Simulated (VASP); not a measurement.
# CrO2: structure and properties in VASP, part 5 of 13

Aim: relax CrO2, then compute properties on the relaxed cell. The start is a cell from a database of measured crystal structures.

VASP 6.6.1, plane waves and PAW; the level of theory is named at each step.

So far, gap on the k-mesh (eV): step 3 (magnetic order: antiferromagnetic within the cell) 0.234.

## 6. Magnetic order: antiferromagnetic, q = (1/2, 1/2, 0)

Level of this step: PBEsol, DFT+U (Cr d 4 eV), spin-polarised from an antiferromagnetic start; plane waves and PAW (Cr_pv, O) (VASP).

Next, a pattern with opposite moments, which needs a doubled cell; q is given in the reciprocal vectors of the primitive cell.

File INCAR:

```
SYSTEM = CrO2
PREC = Accurate
ENCUT = 520
EDIFF = 1E-06
NELM = 100
ISMEAR = 0
SIGMA = 0.05
LREAL = .FALSE.
ALGO = Normal
GGA = PS
NBANDS = 66
ISPIN = 2
MAGMOM = 3 -3 3 -3 0 0 0 0 0 0 0 0
LDAU = .TRUE.
LDAUTYPE = 2
LDAUL = 2 -1
LDAUU = 4 0
LDAUJ = 0 0
LDAUPRINT = 1
LASPH = .TRUE.
LMAXMIX = 4
LORBIT = 11
LWAVE = .FALSE.
LCHARG = .FALSE.
KPAR = 8
ISIF = 2
```

File POSCAR:

```
CrO2
1.0
    8.8420000000      0.0000000000      0.0000000000
    4.4210000000      4.4210000000      0.0000000000
    0.0000000000      0.0000000000      2.9170000000
Cr O
4 8
Direct
    0.0000000000      0.0000000000      0.0000000000
    0.5000000000      0.0000000000      0.0000000000
    0.0000000000      0.5000000000      0.5000000000
    0.5000000000      0.5000000000      0.5000000000
    0.0000000000      0.3010000000      0.0000000000
    0.5000000000      0.3010000000      0.0000000000
    0.6990000000      0.8010000000      0.5000000000
    0.1990000000      0.8010000000      0.5000000000
    0.0000000000      0.6990000000      0.0000000000
    0.5000000000      0.6990000000      0.0000000000
    0.3010000000      0.1990000000      0.5000000000
    0.8010000000      0.1990000000      0.5000000000
```

File KPOINTS:

```
Automatic mesh
0
Gamma
5 5 8
0 0 0
```

The projector-augmented-wave data sets are Cr_pv and O (PBE family, release 64).

The run is started by

```sh
mpirun -np 8 vasp_std
```

What it wrote:

```text
[... set-up lines as in an earlier step ...]
 entering main loop
       N       E                     dE             d eps       ncg     rms          rms(c)
DAV:   1     0.133243365338E+04    0.13324E+04   -0.50837E+04 11880   0.165E+03
DAV:   2     0.328919008854E+02   -0.12995E+04   -0.11869E+04 12540   0.512E+02
DAV:   3    -0.115141836520E+03   -0.14803E+03   -0.14225E+03 12982   0.183E+02
DAV:   4    -0.119881335310E+03   -0.47395E+01   -0.46874E+01 13360   0.318E+01
DAV:   5    -0.119994780167E+03   -0.11344E+00   -0.11336E+00 16510   0.456E+00    0.599E+01
DAV:   6    -0.101105368469E+03    0.18889E+02   -0.16773E+02 14340   0.928E+01    0.455E+01
DAV:   7    -0.940276374721E+02    0.70777E+01   -0.53940E+01 12880   0.786E+01    0.261E+01
DAV:   8    -0.929214229595E+02    0.11062E+01   -0.82964E+00 12798   0.185E+01    0.137E+01
DAV:   9    -0.921315955339E+02    0.78983E+00   -0.21694E+00 14446   0.152E+01    0.676E+00
DAV:  10    -0.922738089525E+02   -0.14221E+00   -0.56759E-01 14398   0.576E+00    0.424E+00
DAV:  11    -0.922919444905E+02   -0.18136E-01   -0.17142E-01 14300   0.382E+00    0.235E+00
DAV:  12    -0.923036737940E+02   -0.11729E-01   -0.28328E-02 14198   0.147E+00    0.128E+00
DAV:  13    -0.923080670830E+02   -0.43933E-02   -0.55852E-03 14226   0.623E-01    0.455E-01
DAV:  14    -0.923095818568E+02   -0.15148E-02   -0.16500E-03 13976   0.433E-01    0.242E-01
DAV:  15    -0.923096842705E+02   -0.10241E-03   -0.58847E-04 13756   0.231E-01    0.123E-01
DAV:  16    -0.923098892524E+02   -0.20498E-03   -0.24650E-04 14486   0.963E-02    0.576E-02
DAV:  17    -0.923099388714E+02   -0.49619E-04   -0.57071E-05 14160   0.518E-02    0.301E-02
DAV:  18    -0.923099485614E+02   -0.96900E-05   -0.15453E-05 14520   0.349E-02    0.121E-02
DAV:  19    -0.923099493046E+02   -0.74323E-06   -0.62437E-06 11386   0.139E-02
   1 F= -.92309949E+02 E0= -.92309949E+02  d E =-.120505E-08  mag=     0.0000
```

Run time: 1.7 min. Hardware: 8 MPI ranks of AMD EPYC 9R45, shared host; peak memory 5 GiB.

From OUTCAR (step 6):

```text
   k-points           NKPTS =     45   k-points in BZ     NKDIM =     45   number of bands    NBANDS=     66

   ENCUT  =  520.0 eV  38.22 Ry    6.18 a.u.  16.44 11.63  5.42*2*pi/ulx,y,z

   NELECT =      96.0000    total number of electrons

atom =   1  type =  1  l = 2

 onsite density matrix

spin component  1

  0.6127  0.0000  0.2521 -0.0000  0.0000
  0.0000  0.6680 -0.0000  0.2818  0.0000
  0.2521 -0.0000  0.7722 -0.0000  0.0000
 -0.0000  0.2818 -0.0000  0.6680 -0.0000
  0.0000  0.0000  0.0000 -0.0000  0.3722

spin component  2

  0.2505 -0.0000 -0.1153  0.0000 -0.0000
 -0.0000  0.2021 -0.0000 -0.1149  0.0000
 -0.1153 -0.0000  0.1358  0.0000 -0.0000
  0.0000 -0.1149  0.0000  0.2021  0.0000
 -0.0000  0.0000 -0.0000  0.0000  0.1185

 occupancies and eigenvectors

  o =  0.0644  v =  0.0000  0.0000  0.0000  0.0000  0.0000  0.5266  0.0000  0.8501  0.0000  0.0000      0.0000  0.0000  0.0000  0.0000  0.0000  0.0000  0.0000  0.0000  0.0000  0.0000
  o =  0.0872  v =  0.0000  0.0000  0.0000  0.0000  0.0000  0.0000 -0.7071  0.0000 -0.7071  0.0000      0.0000  0.0000  0.0000  0.0000  0.0000  0.0000  0.0000  0.0000  0.0000  0.0000
  o =  0.1185  v =  0.0000  0.0000  0.0000  0.0000  0.0000  0.0000 -0.0000  0.0000 -0.0000 -1.0000      0.0000  0.0000  0.0000  0.0000  0.0000  0.0000  0.0000  0.0000  0.0000  0.0000
  o =  0.3170  v =  0.0000  0.0000  0.0000  0.0000  0.0000 -0.0000  0.7071  0.0000 -0.7071  0.0000      0.0000  0.0000  0.0000  0.0000  0.0000  0.0000  0.0000  0.0000  0.0000  0.0000
  o =  0.3219  v =  0.0000  0.0000  0.0000  0.0000  0.0000 -0.8501 -0.0000  0.5266  0.0000 -0.0000      0.0000  0.0000  0.0000  0.0000  0.0000  0.0000  0.0000  0.0000  0.0000  0.0000
  o =  0.3722  v =  0.0000  0.0000 -0.0000 -0.0000  1.0000  0.0000  0.0000  0.0000  0.0000  0.0000      0.0000  0.0000  0.0000  0.0000  0.0000  0.0000  0.0000  0.0000  0.0000  0.0000
  o =  0.3862  v =  0.0000 -0.7071  0.0000  0.7071  0.0000  0.0000  0.0000  0.0000  0.0000  0.0000      0.0000  0.0000  0.0000  0.0000  0.0000  0.0000  0.0000  0.0000  0.0000  0.0000
  o =  0.4281  v = -0.8067  0.0000  0.5909 -0.0000  0.0000  0.0000  0.0000  0.0000  0.0000  0.0000      0.0000  0.0000  0.0000  0.0000  0.0000  0.0000  0.0000  0.0000  0.0000  0.0000
  o =  0.9498  v =  0.0000 -0.7071 -0.0000 -0.7071  0.0000  0.0000  0.0000  0.0000  0.0000  0.0000      0.0000  0.0000  0.0000  0.0000  0.0000  0.0000  0.0000  0.0000  0.0000  0.0000
  o =  0.9569  v = -0.5909  0.0000 -0.8067  0.0000 -0.0000  0.0000  0.0000  0.0000  0.0000  0.0000      0.0000  0.0000  0.0000  0.0000  0.0000  0.0000  0.0000  0.0000  0.0000  0.0000

atom =   2  type =  1  l = 2

 onsite density matrix

spin component  1

  0.2505 -0.0000 -0.1153  0.0000  0.0000
 -0.0000  0.2021 -0.0000 -0.1149 -0.0000
 -0.1153 -0.0000  0.1358  0.0000  0.0000
  0.0000 -0.1149  0.0000  0.2021  0.0000
  0.0000 -0.0000  0.0000  0.0000  0.1185

spin component  2

  0.6127  0.0000  0.2521 -0.0000  0.0000
  0.0000  0.6680 -0.0000  0.2818  0.0000
  0.2521 -0.0000  0.7722 -0.0000 -0.0000
 -0.0000  0.2818 -0.0000  0.6680 -0.0000
  0.0000  0.0000 -0.0000 -0.0000  0.3722

 occupancies and eigenvectors

  o =  0.0644  v =  0.5266 -0.0000  0.8501 -0.0000 -0.0000  0.0000  0.0000  0.0000  0.0000  0.0000      0.0000  0.0000  0.0000  0.0000  0.0000  0.0000  0.0000  0.0000  0.0000  0.0000
  o =  0.0872  v =  0.0000  0.7071  0.0000  0.7071 -0.0000  0.0000  0.0000  0.0000  0.0000  0.0000      0.0000  0.0000  0.0000  0.0000  0.0000  0.0000  0.0000  0.0000  0.0000  0.0000
  o =  0.1185  v =  0.0000  0.0000  0.0000 -0.0000  1.0000  0.0000  0.0000  0.0000  0.0000  0.0000      0.0000  0.0000  0.0000  0.0000  0.0000  0.0000  0.0000  0.0000  0.0000  0.0000
  o =  0.3170  v =  0.0000  0.7071 -0.0000 -0.7071 -0.0000  0.0000  0.0000  0.0000  0.0000  0.0000      0.0000  0.0000  0.0000  0.0000  0.0000  0.0000  0.0000  0.0000  0.0000  0.0000
[...]
o =  0.2931  v =  0.0000  0.0000  0.0000  0.0000  0.0000 -0.0000 -0.0000 -0.0000  0.0000  1.0000      0.0000  0.0000  0.0000  0.0000  0.0000  0.0000  0.0000  0.0000  0.0000  0.0000
  o =  0.3129  v = -0.0000 -0.7071 -0.0000 -0.7071  0.0000  0.0000  0.0000  0.0000  0.0000  0.0000      0.0000  0.0000  0.0000  0.0000  0.0000  0.0000  0.0000  0.0000  0.0000  0.0000
  o =  0.3385  v = -0.8451  0.0000 -0.5346  0.0000  0.0000  0.0000  0.0000  0.0000  0.0000  0.0000      0.0000  0.0000  0.0000  0.0000  0.0000  0.0000  0.0000  0.0000  0.0000  0.0000
  o =  0.4056  v =  0.0000  0.0000  0.0000  0.0000  0.0000  0.0000  0.7071  0.0000  0.7071  0.0000      0.0000  0.0000  0.0000  0.0000  0.0000  0.0000  0.0000  0.0000  0.0000  0.0000
  o =  0.4353  v =  0.0000  0.0000  0.0000  0.0000  0.0000  0.8087 -0.0000  0.5882 -0.0000  0.0000      0.0000  0.0000  0.0000  0.0000  0.0000  0.0000  0.0000  0.0000  0.0000  0.0000
  o =  0.9278  v =  0.0000  0.0000  0.0000  0.0000  0.0000  0.0000  0.7071 -0.0000 -0.7071  0.0000      0.0000  0.0000  0.0000  0.0000  0.0000  0.0000  0.0000  0.0000  0.0000  0.0000
  o =  0.9540  v =  0.0000  0.0000  0.0000  0.0000  0.0000 -0.5882 -0.0000  0.8087 -0.0000  0.0000      0.0000  0.0000  0.0000  0.0000  0.0000  0.0000  0.0000  0.0000  0.0000  0.0000

 E-fermi :   5.1993

 spin component 1
 k-point     1 :       0.0000    0.0000    0.0000
  band No.  band energies     occupation
    ...
     44       3.5058      1.00000
     45       4.0421      1.00000
     46       4.4376      1.00000
     47       4.4519      1.00000
     48       4.9749      1.00000
     49       5.5300      0.00000
     50       6.6481      0.00000
     51       6.8739      0.00000
     52       7.4385      0.00000
     53       7.6280      0.00000
    ...

 k-point     2 :       0.2000    0.0000    0.0000
  band No.  band energies     occupation
    ...
     44       3.6942      1.00000
     45       4.0333      1.00000
     46       4.1081      1.00000
     47       4.2501      1.00000
     48       4.8872      1.00000
     49       5.7003      0.00000
     50       6.8510      0.00000
     51       7.0455      0.00000
     52       7.4763      0.00000
     53       7.8917      0.00000
    ...

  Total        0.3046085      0.3046085      4.0093575     -0.2053829      0.0000000      0.0000000
  in kB        4.2800138      4.2800138     56.3349492     -2.8858077      0.0000000      0.0000000
  external PRESSURE =      21.6316589 kB  Pullay stress =       0.0000000 kB

 POSITION                                       TOTAL-FORCE (eV/Angst)
 -----------------------------------------------------------------------------------
      0.00000      0.00000      0.00000        -0.000000      0.000000      0.000000
      4.42100      0.00000      0.00000        -0.000000      0.000000      0.000000
      2.21050      2.21050      1.45850        -0.000000      0.000000      0.000000
      6.63150      2.21050      1.45850        -0.000000     -0.000000      0.000000
      1.33072      1.33072      0.00000        -0.059559     -0.059559     -0.000000
      5.75172      1.33072      0.00000        -0.059559     -0.059559      0.000000
      9.72178      3.54122      1.45850         0.296633     -0.296633      0.000000
      5.30078      3.54122      1.45850         0.296633     -0.296633     -0.000000
      3.09028      3.09028      0.00000         0.059559      0.059559      0.000000
      7.51128      3.09028      0.00000         0.059559      0.059559     -0.000000
      3.54122      0.87978      1.45850        -0.296633      0.296633     -0.000000
      7.96222      0.87978      1.45850        -0.296633      0.296633      0.000000
 -----------------------------------------------------------------------------------
    total drift:                               -0.000000     -0.000000      0.000000

  FREE ENERGIE OF THE ION-ELECTRON SYSTEM (eV)
  ---------------------------------------------------
  free  energy   TOTEN  =       -92.3099493046 eV

  energy  without entropy=      -92.3099493034  energy(sigma->0) =      -92.30994930

 magnetization (x)
# of ion       s       p       d       tot
------------------------------------------
    1        0.017   0.026   2.181   2.224
    2       -0.017  -0.026  -2.181  -2.224
    3        0.020   0.027   2.045   2.091
    4       -0.020  -0.027  -2.045  -2.091
    5       -0.004  -0.103   0.000  -0.108
    6        0.004   0.103   0.000   0.108
    7        0.000  -0.026   0.000  -0.025
    8       -0.000   0.026   0.000   0.025
    9       -0.004  -0.103   0.000  -0.108
   10        0.004   0.103   0.000   0.108
   11        0.000  -0.026   0.000  -0.025
   12       -0.000   0.026   0.000   0.025
--------------------------------------------------
tot          0.000   0.000   0.000   0.000

[... 2 parts as in an earlier step ...]

[... 13 further parts left out ...]
```

At this level the cell is under a pressure of 2.2 GPa, so at these settings it is away from equilibrium.

Numbers from this step:

```yaml
irreducible_k_points: 45
free_energy_toten: -92.3099 eV
fermi_energy: 5.199 eV
pressure: 2.163 GPa
valence_top_at_k: 0.4, 0, 0.5
conduction_bottom_at_k: 0.4, 0, 0.375
least_direct_gap_at_k: 0.4, 0, 0.375
gap_on_the_k_mesh: 0.3662 eV
least_direct_gap_on_the_k_mesh: 0.5476 eV
```

Spin moment in the PAW sphere by atom:

```tsv
atom	spin moment in the PAW sphere (μB)
Cr1	2.22
Cr2	-2.22
Cr3	2.09
Cr4	-2.09
O5	-0.11
O6	0.11
O7	-0.03
O8	0.03
O9	-0.11
O10	0.11
O11	-0.03
O12	0.03
```

Force by atom:

```tsv
atom	x (eV/Å)	y (eV/Å)	z (eV/Å)	size
Cr1	0.000	0.000	0.000	0.000
Cr2	0.000	0.000	0.000	0.000
Cr3	0.000	0.000	0.000	0.000
Cr4	0.000	0.000	0.000	0.000
O5	-0.060	-0.060	0.000	0.084
O6	-0.060	-0.060	0.000	0.084
O7	0.297	-0.297	0.000	0.420
O8	0.297	-0.297	0.000	0.420
O9	0.060	0.060	0.000	0.084
O10	0.060	0.060	0.000	0.084
O11	-0.297	0.297	0.000	0.420
O12	-0.297	0.297	0.000	0.420
```

The energy lies +41.4 meV an atom from the first pattern. The run ends antiferromagnetic with a largest moment of 2.22 μB, and the mesh shows a gap of 0.37 eV.

## 7. The orders side by side

This step: collinear orders at PBEsol, DFT+U (Cr d 4 eV); plane waves and PAW (VASP 6.6.1).

Derived from the runs above.

Patterns, by row:

```tsv
start	atoms	energy less that of the first (meV/atom)	largest site moment (μB)	end state
ferromagnetic	6	0	2.39	ferromagnetic
antiferromagnetic within the cell	6	60.5	2.05	antiferromagnetic
antiferromagnetic, q = (0, 0, 1/2)	12	45.4	2.12	antiferromagnetic
antiferromagnetic, q = (1/2, 1/2, 1/2)	12	42	2.13	antiferromagnetic
antiferromagnetic, q = (1/2, 1/2, 0)	12	41.4	2.22	antiferromagnetic
```

The session goes on in the lowest magnetic state found: ferromagnetic. The next one lies 41.4 meV an atom higher.

[end of part 5 of 13]

[Lines on the potential files, build, host, timing and source positions are cut from VASP's logs without a mark.]

[Logs are printed without paths, hosts, clocks, repeated set-up lines and the standing remarks that a program may print on its own settings, such as how far it seeks lower states.]

[Hosts, paths, dates, database ids (printed as entryN), source tags and the programs' standing remarks are cut or masked in the printed files.]

[A measured line is paired with the nearest computed mode of its activity, which favours agreement.]

[In band tables of VASP the shares of atoms and orbitals are scaled to a sum of 1 inside the atoms' spheres.]
